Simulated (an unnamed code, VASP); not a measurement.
# WS2 (2H-WS2 3 layers, 2H (AA')): VASP beside the unnamed code

One calculation is typed for both programs; each brings its own data sets. How far apart do they land? The cell is taken from a series of runs on this material, whose earlier steps may have relaxed, scaled, displaced or heated it; both programs get it as it stands.

Main program and level: unnamed code; plane waves, with VASP 6.6.1 beside it; PBE with D3(BJ).

### Step 1. Starting point

The cell holds 9 atoms: 6 S and 3 W. Its edges and angles: a = 3.156 Å, b = 3.156 Å, c = 33.312 Å, α = 90.0°, β = 90.0°, γ = 120.0°. Vacuum lies along c.

### Step 2. The unnamed code: single point, PBE with D3(BJ)

The unnamed code runs on its default PAW (the set named soft_2) files.

A single point takes one fixed geometry, so differences don't come from the geometry; what else differs is listed under the comparison.

input.yaml reads:

```yaml
crystal:
  lattice:
    - [3.1559231582, 0.0, 0.0]
    - [-1.5779615791, 2.7331096274, 0.0]
    - [0.0, 0.0, 33.3123043655]
  atoms:
    - { symbol: S, position: [0.3333333333, 0.6666666667, 0.2701704422] }
    - { symbol: W, position: [0.0, 0.0, 0.3175037608] }
    - { symbol: S, position: [0.3333333333, 0.6666666667, 0.364780256] }
    - { symbol: S, position: [0.0, 0.0, 0.4527417783] }
    - { symbol: W, position: [0.3333333333, 0.6666666667, 0.5] }
    - { symbol: S, position: [0.0, 0.0, 0.5472582217] }
    - { symbol: S, position: [0.3333333333, 0.6666666667, 0.635219744] }
    - { symbol: W, position: [0.0, 0.0, 0.6824962392] }
    - { symbol: S, position: [0.3333333333, 0.6666666667, 0.7298295578] }
kpoints:
  mp_grid: { grid: [18, 18, 1] }
  band_path:
    path: [[0, 0, 0], [0.5, 0, 0], [0.33333333, 0.33333333, 0], [0, 0, 0]]
    npoints: 16
hamiltonian:
  xc: pbe
  dispersion: d3bj
scf:
  occupations: { method: fermi_dirac, width: 0.02585 }
  convergence: { dr2_threshold: 1.0e-10 }
efield:
  axis: 3
  dipole_correction: true
  ramp_position: 0.97
  ramp_width: 0.06
  amplitude: 0
output:
  dos: { projected: true, e_range: [-6, 5] }
  write_potential: true
  write_density: true
  volumetric_format: npy
  elf: true
```

Started as:

```bash
dft run input.yaml --threads 4 --pin off --max-ram 8192MiB --backend cpu --events-out ev --progress --plain --runs-dir out
```

Numbers of over 12 decimals in the logs are rounded to 6 here.

Output:

```text
Engine: dft, x86_64-unknown-linux-gnu
Pseudopotentials: kind: paw
Pseudopotential: S, paw, valence charge 6, recommended cutoff 420 eV (normal), S.paw
Pseudopotential: W, paw, valence charge 14, recommended cutoff 420 eV (normal), W.paw
Functional definition: PBE
  parameter kappa = 0.804
  parameter beta = 0.066725
  exchange = pbe_x(kappa = kappa, mu = beta*pi^2/3)
  correlation = pbe_c(beta = beta)
Crystal: 9 atoms, lattice volume = 287.335 Å³
Basis set: ecut = 420 eV, 5559 PW (Γ)
Bands: 48, of which v1, the nominal top of the filled ones, is band 39 counted from 1 (38 counted from 0)
Symmetry: 6 space group operations
k-points: 37 of 324 (time reversal used)
Non-local potential: S, projectors of the file, l = 0: 2, l = 1: 2, l = 2: 2
Non-local potential: W, projectors of the file, l = 0: 3, l = 1: 2, l = 2: 2, l = 3: 1
PAW form: soft (Blöchl's): semilocal exchange-correlation on the pseudo side does not see the compensation charge
PAW one-centre angular grid: S, 110 points (default); XC on 64 Gauss nodes
PAW one-centre angular grid: W, 590 points (default); XC on 64 Gauss nodes
Initial density: superposition of atomic densities (neutral atoms: chi_scale 0, normalization atom), corrected by the library's trained network
Initial wavefunctions: pseudopotential atomic-orbital guess
Functional: x = pbe(κ = 0.804, μ = 0.219515), c = pbe(β = 0.066725)
SCF iter   1: F=—  HF=-36577.651650 eV  |F-HF|=—  |Δ(HF+E_count)|=         —  Δρ=4.04e-3  dr2=6.35e-2  ethr=1.77e-3  p=0.000 e·Å  D=9.88e-14 V/Å  ΔV_dip=-0.00 eV  dr2_dipole=1.12e-10  V_vac-E_F(+/−)=4.67/4.67 eV  ⟨swp⟩=8.9  Hψ=8853  notcnv=0
efield: sawtooth ramp at fractional position 0.9700 (set: `efield.ramp_position`, or a place that a band, a saddle search or an elastic batch's reference lends), width 0.0600; the density the first Hamiltonian is built on has a dipole p = 0.000 e·Å; the dipole correction subtracts the counter field D = 9.88e-14 V/Å, which shifts the + side's vacuum level by -0.00 eV against the − side's; the planar-averaged density in the ramp window peaks in size at 2.3e-5 e/Å³
preconditioner: auto → Resta (q_TF=auto, 2.195 Å⁻¹)  ε∞=4.7  [insulator: Δε(μ)=1.100 eV  Ē_g=8.420 eV  σ=0.026 eV  W_gap=1.00  n_scr=22 (ndim 8)  ℏωp=16.1 eV  f_vac=0.445  D(μ)=0.00/eV (n_scr^D=0)  ε∞_Penn≈4.7  vacuum switching on, ρ_ref=5.1e-3 e/Å³]
SCF iter   2: F=—  HF=-36577.657415 eV  |F-HF|=—  |Δ(HF+E_count)|=   5.76e-3  Δρ=2.21e-3  dr2=1.27e-2  ethr=8.14e-5  p=-0.000 e·Å  D=-1.26e-6 V/Å  ΔV_dip=0.00 eV  dr2_dipole=5.26e-10  V_vac-E_F(+/−)=4.73/4.73 eV  ⟨swp⟩=3.2  Hψ=3304  notcnv=0  defer=86
SCF iter   3: F=—  HF=-36577.661211 eV  |F-HF|=—  |Δ(HF+E_count)|=   3.80e-3  Δρ=1.29e-3  dr2=2.25e-3  ethr=1.63e-5  p=0.000 e·Å  D=1.17e-6 V/Å  ΔV_dip=-0.00 eV  dr2_dipole=1.37e-10  V_vac-E_F(+/−)=4.65/4.65 eV  ⟨swp⟩=2.2  Hψ=2673  notcnv=0  defer=86
SCF iter   4: F=—  HF=-36577.663806 eV  |F-HF|=—  |Δ(HF+E_count)|=   2.59e-3  Δρ=5.12e-4  dr2=8.10e-4  ethr=2.89e-6  p=-0.000 e·Å  D=-2.32e-6 V/Å  ΔV_dip=0.00 eV  dr2_dipole=6.93e-10  V_vac-E_F(+/−)=4.64/4.64 eV  ⟨swp⟩=2.0  Hψ=2661  notcnv=0  defer=86
SCF iter   5: F=—  HF=-36577.664068 eV  |F-HF|=—  |Δ(HF+E_count)|=   2.63e-4  Δρ=1.03e-4  dr2=3.73e-5  ethr=1.04e-6  p=-0.000 e·Å  D=-9.28e-8 V/Å  ΔV_dip=0.00 eV  dr2_dipole=6.29e-13  V_vac-E_F(+/−)=4.61/4.61 eV  ⟨swp⟩=2.2  Hψ=2476  notcnv=0  defer=86
SCF iter   6: F=—  HF=-36577.664082 eV  |F-HF|=—  |Δ(HF+E_count)|=   1.33e-5  Δρ=2.61e-5  dr2=7.91e-6  ethr=4.78e-8  p=-0.000 e·Å  D=-2.97e-7 V/Å  ΔV_dip=0.00 eV  dr2_dipole=2.17e-11  V_vac-E_F(+/−)=4.60/4.60 eV  ⟨swp⟩=2.7  Hψ=3627  notcnv=0  defer=86
SCF iter   7: F=—  HF=-36577.664074 eV  |F-HF|=—  |Δ(HF+E_count)|=   7.36e-6  Δρ=8.51e-6  dr2=4.88e-7  ethr=1.01e-8  p=0.000 e·Å  D=7.41e-7 V/Å  ΔV_dip=-0.00 eV  dr2_dipole=4.22e-11  V_vac-E_F(+/−)=4.59/4.59 eV  ⟨swp⟩=2.0  Hψ=2353  notcnv=0  defer=86
SCF iter   8: F=—  HF=-36577.663844 eV  |F-HF|=—  |Δ(HF+E_count)|=   2.31e-4  Δρ=3.20e-6  dr2=1.06e-7  ethr=6.26e-10  p=-0.000 e·Å  D=-1.37e-6 V/Å  ΔV_dip=0.00 eV  dr2_dipole=2.99e-10  V_vac-E_F(+/−)=4.59/4.59 eV  ⟨swp⟩=2.0  Hψ=2640  notcnv=0  defer=86
SCF iter   9: F=—  HF=-36577.663844 eV  |F-HF|=—  |Δ(HF+E_count)|=   1.11e-8  Δρ=1.45e-6  dr2=1.84e-8  ethr=1.36e-10  p=0.000 e·Å  D=8.18e-7 V/Å  ΔV_dip=-0.00 eV  dr2_dipole=8.02e-11  V_vac-E_F(+/−)=4.59/4.59 eV  ⟨swp⟩=2.0  Hψ=2470  notcnv=0  defer=86
SCF iter  10: F=—  HF=-36577.663844 eV  |F-HF|=—  |Δ(HF+E_count)|=  8.95e-10  Δρ=4.05e-7  dr2=1.09e-9  ethr=2.36e-11  p=-0.000 e·Å  D=-4.79e-8 V/Å  ΔV_dip=0.00 eV  dr2_dipole=1.27e-12  V_vac-E_F(+/−)=4.59/4.59 eV  ⟨swp⟩=2.1  Hψ=2573  notcnv=0  defer=86
SCF iter  11: F=—  HF=-36577.663844 eV  |F-HF|=—  |Δ(HF+E_count)|=  2.76e-10  Δρ=2.80e-7  dr2=1.35e-9  ethr=1.40e-12  p=0.000 e·Å  D=3.44e-7 V/Å  ΔV_dip=-0.00 eV  dr2_dipole=1.55e-11  V_vac-E_F(+/−)=4.59/4.59 eV  ⟨swp⟩=2.6  Hψ=3063  notcnv=0  defer=86
SCF iter  12: F=-36577.663844 eV  HF=-36577.663844 eV  |F-HF|=7.28e-11  |Δ(HF+E_count)|=  1.24e-10  Δρ=5.48e-8  dr2=2.59e-11  ethr=1.00e-12  p=0.000 e·Å  D=4.00e-8 V/Å  ΔV_dip=-0.00 eV  dr2_dipole=1.99e-13  V_vac-E_F(+/−)=4.59/4.59 eV  ⟨swp⟩=9.0  Hψ=5966  notcnv=0
SCF 1 converged in 12 iterations: F = -36577.663844 eV  dr2 = 2.59e-11
  greatest PAW one-centre occupation: 1.000 electrons in one spin orbital (limit 2), on the W atom at site 1 (counted from 0), in its partial waves of l = 0
NSCF: frozen V_eff on 49 k-points
efield: sawtooth ramp at fractional position 0.9700 (kept from the solve that this one continues, or follows in the run), width 0.0600; the density the first Hamiltonian is built on has a dipole p = 0.000 e·Å; the dipole correction subtracts the counter field D = 4.00e-8 V/Å, which shifts the + side's vacuum level by -0.00 eV against the − side's; the planar-averaged density in the ramp window peaks in size at 4.8e-7 e/Å³
WARN: The output density's exchange-correlation potential varies sharply where the density is thin. Do not read a vacuum level from v_tot or v_xc, or from such a field of the output density. On a cell that repeats whose density bears no net charge and no dipole along the vacuum's axis use v_es (v_loc + v_h of the components); under efield.dipole_correction with no amplitude use v_es + v_field, which holds any externa [...]
SCF converged after 12 iterations
Free energy (F): -36577.663844 eV
Harris-Foulkes:  -36577.663844 eV  (|F-HF|=7.28e-11)
Internal energy: -36577.663844 eV  (E = F + TS)
E sigma→0 (E₀):  -36577.663844 eV
Fermi energy:    4.737045 eV
Dipole field:    D = -0.000000 V/Å  (p = -0.000001 e·Å, saw-weighted, corrected)
Work function:   Φ+ = 4.5911 eV   Φ− = 4.5910 eV
Levels:          The Fermi level and band energies are counted from a zero that moves with the ramp; work functions are not
--- Per-component energies (eV) ---
  E_band       = -1140.220226
  E_kinetic    = 2000.862409
  E_local      = -83122.239388  (includes V_loc(G=0)·N_el)
  E_nonlocal   = 172.108918
  E_hartree    = 40730.339600
  E_xc         = -1387.335373
  E_vxc        = -1246.276864  (∫ρ·V_xc dr)
  E_paw        = -29289.459883  (= ΣΔE_a)
  E_vpaw       = -405.354027  (= ΣTr[D̂ρ^β])
  E_aug_tail   = -0.000186  (compensation charges beyond the density's cutoff)
  E_efield     = 0.000000  (sawtooth field / dipole correction)
  E_vefield    = 0.000000  (∫n·V_field dr)
  E_ewald      = 34321.580227
  E_disp       = -3.520168  (pairwise vdW)
  E_smearing   = -0.000000  (= −TS)
  E_closure    = -0.000000  (closes the sum)
  Σ components = -36577.663844   (vs F -36577.663844, Δ=0.00e0)
--- Band table (eV; the first three rows and the last of 37) ---
  k-point 0: bands = [... 35 lower, 2.2894, 3.2252, 3.8257, 4.1930, 6.5507, 6.5507, 6.5585, 6.5585, ... 5 higher]
  k-point 1: bands = [... 35 lower, 2.4888, 3.2250, 3.7810, 4.1012, 6.5117, 6.5261, 6.5336, 6.5532, ... 5 higher]
  k-point 2: bands = [... 35 lower, 2.6166, 3.2008, 3.6192, 3.8255, 6.2393, 6.3043, 6.4015, 6.4257, ... 5 higher]
  k-point 36: bands = [... 35 lower, 1.2987, 3.5356, 3.6249, 3.7063, 5.5600, 5.5726, 5.5727, 6.4140, ... 5 higher]
```

Wall time 47 s (4 threads of Intel Xeon at 2.50GHz (Skylake/Cascade Lake), shared host); peak memory 1 GiB.

Reading the cycles: dr2 is the Hartree energy of the density residual (eV), the measure of convergence; HF is the Harris–Foulkes estimate of the energy, which meets the free energy F at convergence.

### Step 3. VASP: single point, PBE with D3(BJ)

The same cell, functional, mesh and smearing now go to VASP, with its own data sets.

Lines of VASP's logs that name or quote its potential files are left out.

INCAR reads:

```
SYSTEM = WS2
PREC = Accurate
ENCUT = 520
EDIFF = 1E-06
NELM = 120
ISMEAR = -1
SIGMA = 0.02585
LREAL = .FALSE.
ALGO = Normal
GGA = PE
IVDW = 12
NBANDS = 36
LASPH = .TRUE.
LORBIT = 11
LWAVE = .FALSE.
LCHARG = .FALSE.
ISIF = 2
LDIPOL = .TRUE.
IDIPOL = 3
DIPOL = 0.5 0.5 0.5
LVHAR = .TRUE.
GGA_COMPAT = .FALSE.
EFERMI = MIDGAP
NELMDL = -8
KPAR = 2
```

POSCAR reads:

```
WS2
1.0
    3.1559231582      0.0000000000      0.0000000000
   -1.5779615791      2.7331096274      0.0000000000
    0.0000000000      0.0000000000     33.3123043655
S W
6 3
Direct
    0.3333333333      0.6666666667      0.2701704422
    0.3333333333      0.6666666667      0.3647802560
    0.0000000000      0.0000000000      0.4527417783
    0.0000000000      0.0000000000      0.5472582217
    0.3333333333      0.6666666667      0.6352197440
    0.3333333333      0.6666666667      0.7298295578
    0.0000000000      0.0000000000      0.3175037608
    0.3333333333      0.6666666667      0.5000000000
    0.0000000000      0.0000000000      0.6824962392
```

KPOINTS reads:

```
Automatic mesh
0
Gamma
18 18 1
0 0 0
```

Potentials, in the order of the species: S and W (PBE family, release 64).

Started as:

```bash
mpirun -np 2 vasp_std
```

Output:

```text
[banner, memory and clock lines left out]
running    2 mpi-ranks, on    1 nodes
 distrk:  each k-point on    1 cores,    2 groups
 distr:  one band on    1 cores,    1 groups

 POSCAR found type information on POSCAR S W
 POSCAR found :  2 types and       9 ions
 LDA part: xc-table for (Slater+PW92), standard interpolation
 POSCAR, INCAR and KPOINTS ok, starting setup
 FFT: planning ... GRIDC
 FFT: planning ... GRID_SOFT
 FFT: planning ... GRID
 WAVECAR not read
 entering main loop
       N       E                     dE             d eps       ncg     rms          rms(c)
DAV:   1     0.375438370978E+03    0.37544E+03   -0.21920E+04  2664   0.124E+03
DAV:   2    -0.323901539748E+02   -0.40783E+03   -0.39517E+03  3796   0.264E+02
DAV:   3    -0.737222063044E+02   -0.41332E+02   -0.40763E+02  3128   0.872E+01
DAV:   4    -0.752388718533E+02   -0.15167E+01   -0.15074E+01  3864   0.176E+01
DAV:   5    -0.752844359909E+02   -0.45564E-01   -0.45390E-01  3736   0.293E+00
DAV:   6    -0.752860886239E+02   -0.16526E-02   -0.16515E-02  4016   0.556E-01
DAV:   7    -0.752861491244E+02   -0.60501E-04   -0.60480E-04  3860   0.926E-02
DAV:   8    -0.752861512039E+02   -0.20795E-05   -0.20789E-05  3368   0.138E-02    0.486E+01
DAV:   9    -0.716605696364E+02    0.36256E+01   -0.16696E+01  3792   0.167E+01    0.221E+01
DAV:  10    -0.712471994990E+02    0.41337E+00   -0.55989E+00  3632   0.112E+01    0.110E+01
DAV:  11    -0.710304771515E+02    0.21672E+00   -0.74908E-01  3664   0.458E+00    0.172E+00
DAV:  12    -0.710212875885E+02    0.91896E-02   -0.13027E-01  3744   0.159E+00    0.722E-01
DAV:  13    -0.710178130989E+02    0.34745E-02   -0.28929E-02  3804   0.833E-01    0.498E-01
DAV:  14    -0.710173557254E+02    0.45737E-03   -0.36865E-03  3688   0.301E-01    0.138E-01
[...]
DAV:  21    -0.710175527950E+02   -0.10860E-03   -0.22766E-05  3056   0.151E-02    0.575E-03
DAV:  22    -0.710175597884E+02   -0.69933E-05   -0.10783E-06  2480   0.466E-03    0.476E-03
DAV:  23    -0.710175705491E+02   -0.10761E-04   -0.32008E-07  1964   0.221E-03    0.426E-03
DAV:  24    -0.710175876001E+02   -0.17051E-04   -0.33331E-07  2044   0.235E-03    0.177E-03
DAV:  25    -0.710175948462E+02   -0.72461E-05   -0.38315E-07  2128   0.175E-03    0.216E-03
DAV:  26    -0.710175961311E+02   -0.12849E-05   -0.45994E-08  1652   0.940E-04    0.150E-03
DAV:  27    -0.710175982311E+02   -0.21000E-05   -0.76126E-08  1844   0.108E-03    0.490E-04
DAV:  28    -0.710175984302E+02   -0.19904E-06   -0.56824E-08  1856   0.703E-04
   1 F= -.74537253E+02 E0= -.74537253E+02  d E =-.612268E-11
```

Hardware: 2 MPI ranks of Intel Xeon 6975P-C (Granite Rapids), shared host.

From OUTCAR (step 3):

```text
ion  position               nearest neighbor table
   1  0.333  0.667  0.270-   7 2.41   7 2.41   7 2.41
   2  0.333  0.667  0.365-   7 2.41   7 2.41   7 2.41
   3  0.000  0.000  0.453-   8 2.41   8 2.41   8 2.41
   4  0.000  0.000  0.547-   8 2.41   8 2.41   8 2.41
   5  0.333  0.667  0.635-   9 2.41   9 2.41   9 2.41
   6  0.333  0.667  0.730-   9 2.41   9 2.41   9 2.41
   7  0.000  0.000  0.318-   2 2.41   2 2.41   2 2.41   1 2.41   1 2.41   1 2.41
   8  0.333  0.667  0.500-   3 2.41   4 2.41   3 2.41   4 2.41   3 2.41   4 2.41
   9  0.000  0.000  0.682-   5 2.41   5 2.41   5 2.41   6 2.41   6 2.41   6 2.41

  LATTYP: Found a hexagonal cell.
 ALAT       =     3.1559231582
 C/A-ratio  =    10.5554865235

 Subroutine GETGRP returns: Found 12 space group operations
 (whereof 12 operations were pure point group operations)

The static configuration has the point symmetry D_3h.

 Found     37 irreducible k-points:

   k-points           NKPTS =     37   k-points in BZ     NKDIM =     37   number of bands    NBANDS=     36

   dimension x,y,z NGX =    24 NGY =   24 NGZ =  250
   dimension x,y,z NGXF=    48 NGYF=   48 NGZF=  500

   ENCUT  =  520.0 eV  38.22 Ry    6.18 a.u.   5.87  5.87 61.94*2*pi/ulx,y,z

   NELECT =      54.0000    total number of electrons

 k-points in reciprocal lattice and weights: Automatic mesh
   0.00000000  0.00000000  0.00000000       0.003
   0.05555556  0.00000000  0.00000000       0.019
   0.11111111  0.00000000  0.00000000       0.019
   0.16666667  0.00000000  0.00000000       0.019
   0.22222222 -0.00000000  0.00000000       0.019
   0.27777778 -0.00000000  0.00000000       0.019
   0.33333333 -0.00000000  0.00000000       0.019
   0.38888889 -0.00000000  0.00000000       0.019
   0.44444444 -0.00000000  0.00000000       0.019
[...]
0.33333333  0.27777778  0.00000000       0.037
   0.33333333  0.33333333  0.00000000       0.006

 dipolmoment           0.000000      0.000000      0.000000 electrons x Angstroem

 average (electrostatic) potential at core
       1 -90.7871       2 -90.8070       3 -90.8137       4 -90.8137       5 -90.8070
       6 -90.7871       7 -45.0131       8 -45.0138       9 -45.0131

 E-fermi :   1.7866

 k-point     1 :       0.0000    0.0000    0.0000
  band No.  band energies     occupation
    ...
     23      -0.8629      2.00000
     24      -0.6654      2.00000
     25       0.2536      2.00000
     26       0.8491      2.00000
     27       1.2085      2.00000
     28       3.5939      0.00000
     29       3.5940      0.00000
     30       3.6009      0.00000
     31       3.6009      0.00000
     32       3.6244      0.00000
    ...

 k-point     2 :       0.0556    0.0000    0.0000
  band No.  band energies     occupation
    ...
     23      -0.8026      2.00000
     24      -0.4675      2.00000
     25       0.2531      2.00000
     26       0.8042      2.00000
     27       1.1176      2.00000
     28       3.5557      0.00000
     29       3.5693      0.00000
     30       3.5782      0.00000
     31       3.5929      0.00000
     32       3.6006      0.00000
    ...

 k-point     3 :       0.1111    0.0000    0.0000
  band No.  band energies     occupation
    ...
     23      -0.7290      2.00000
     24      -0.3431      2.00000
     25       0.2284      2.00000
     26       0.6424      2.00000
     27       0.8448      2.00000
     28       3.2802      0.00000
     29       3.3442      0.00000
     30       3.4410      0.00000
     31       3.4646      0.00000
     32       3.4726      0.00000
    ...

 Edisp (eV)   -3.51965

  Total      -0.73464    -0.73464    -0.64015     0.00000    -0.00000     0.00000
  in kB      -4.09633    -4.09633    -3.56949     0.00000    -0.00000     0.00000
  external pressure =       -3.92 kB  Pullay stress =        0.00 kB

  energy-cutoff  :      520.00
  volume of cell :      287.33
      direct lattice vectors                 reciprocal lattice vectors
     3.155923158  0.000000000  0.000000000     0.316864496  0.182941802  0.000000000
    -1.577961579  2.733109627  0.000000000     0.000000000  0.365883604  0.000000000
     0.000000000  0.000000000 33.312304365     0.000000000  0.000000000  0.030018938

 POSITION                                       TOTAL-FORCE (eV/Angst)
 -----------------------------------------------------------------------------------
     -0.00000      1.82207      9.00000         0.000000     -0.000000      0.057715
     -0.00000      1.82207     12.15167        -0.000000     -0.000000     -0.056310
      0.00000      0.00000     15.08187        -0.000000      0.000000      0.056572
      0.00000      0.00000     18.23043        -0.000000      0.000000     -0.056572
     -0.00000      1.82207     21.16063         0.000000     -0.000000      0.056310
     -0.00000      1.82207     24.31230         0.000000     -0.000000     -0.057715
      0.00000      0.00000     10.57678        -0.000000      0.000000     -0.001130
     -0.00000      1.82207     16.65615        -0.000000      0.000000     -0.000000
      0.00000      0.00000     22.73552        -0.000000      0.000000      0.001130
 -----------------------------------------------------------------------------------
    total drift:                                0.000000     -0.000000     -0.000000

  FREE ENERGIE OF THE ION-ELECTRON SYSTEM (eV)
  ---------------------------------------------------
  free  energy   TOTEN  =       -74.5372531262 eV

  energy  without entropy=      -74.5372531262  energy(sigma->0) =      -74.53725313

 vacuum level on the upper side and lower side of the slab         6.349         6.349

 total charge
# of ion       s       p       d       tot
------------------------------------------
    1        1.359   2.362   0.000   3.721
    2        1.361   2.362   0.000   3.723
    3        1.361   2.362   0.000   3.723
    4        1.361   2.362   0.000   3.723
    5        1.361   2.362   0.000   3.723
    6        1.359   2.362   0.000   3.721
    7        0.567   0.717   4.255   5.538
    8        0.568   0.717   4.259   5.544
    9        0.567   0.717   4.255   5.538
--------------------------------------------------
tot          9.864  16.322  12.769  38.955

[... 3 further parts left out ...]
```

### Step 4. Differences

Known differences besides the potentials themselves: the data sets hold 78 valence electrons in the unnamed code (on its default PAW (the set named soft_2) files) and 54 in VASP; the cutoff is 420 eV in the unnamed code and 520 eV in VASP. Total energies have different zeros and are not compared.

Compared:

```csv
quantity,unnamed code,VASP,difference
gap on the k mesh (eV),1.135,1.156,-0.022
```

A gap on the mesh is an upper bound, since the band edges may lie between its points; neither run holds spin-orbit coupling, which can move the band edges of a compound of W. Where the cell holds vacuum, a pressure given here is an average over it and none of the material.

### Step 5. Summary of results

- difference in gap on the k mesh (single point, PBE with D3(BJ)): -0.022 eV

**Reading.** The difference in gap on the k mesh is -0.022 eV (single point, PBE with D3(BJ)), within the 0.08 eV picked in this series as the mark of a large difference. The data sets hold unlike numbers of valence electrons (78 in the unnamed code and 54 in VASP), so part of the differences may come from the potentials. Such differences can come from data sets, numerical settings and the points named under the comparisons, not from the functional's error against experiment.

[Lines on the potential files, build, host, timing and source positions are cut from VASP's logs without a mark.]

[Logs are printed without paths, hosts, clocks, repeated set-up lines and the standing remarks that a program may print on its own settings, such as how far it seeks lower states.]

[Hosts, paths, dates, database ids (printed as entryN), source tags and the programs' standing remarks are cut or masked in the printed files.]

[VASP runs that did not converge can be left out without a line of their own.]
